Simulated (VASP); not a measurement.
A convergence study with VASP on CdTe (zinc blende): one setting is varied, all else stays as given below, so the limit is that of these other settings. ε∞ is the independent-particle value. The coarse Γ-centred mesh overweights the small gap at Γ and makes ε∞ much too high, so the rows show convergence with the band count only, not CdTe's converged PBE ε∞.

```yaml
crystal:
  lattice:
    - [0.00000, 3.24000, 3.24000]
    - [3.24000, 0.00000, 3.24000]
    - [3.24000, 3.24000, 0.00000]
  atoms:
    - { symbol: Cd, position: [0.00000, 0.00000, 0.00000] }
    - { symbol: Te, position: [0.25000, 0.25000, 0.25000] }
```

All values below come from PBE GGA, VASP's PBE PAW potentials (set 64) (plane waves; VASP). The tightest run used: 550 eV cut-off, 6×6×6 Γ-centred mesh, Gaussian smearing of 0.050 eV, potentials Cd Te.

```csv
setting,mean ε∞,bands
NBANDS = 10,11.32,10
NBANDS = 11,12.51,11
NBANDS = 13,13.40,13
```

### Question
These are the cheaper rows. Estimate the results at NBANDS = 137, and how far the last row shown lies from them.

### Answer

```json
[
 {"quantity": "mean ε∞", "tightest run": "13.75", "last row shown is off by": "-0.35"}
]
```

The compound is CdTe in the zinc blende structure. The cell was not relaxed at this level.
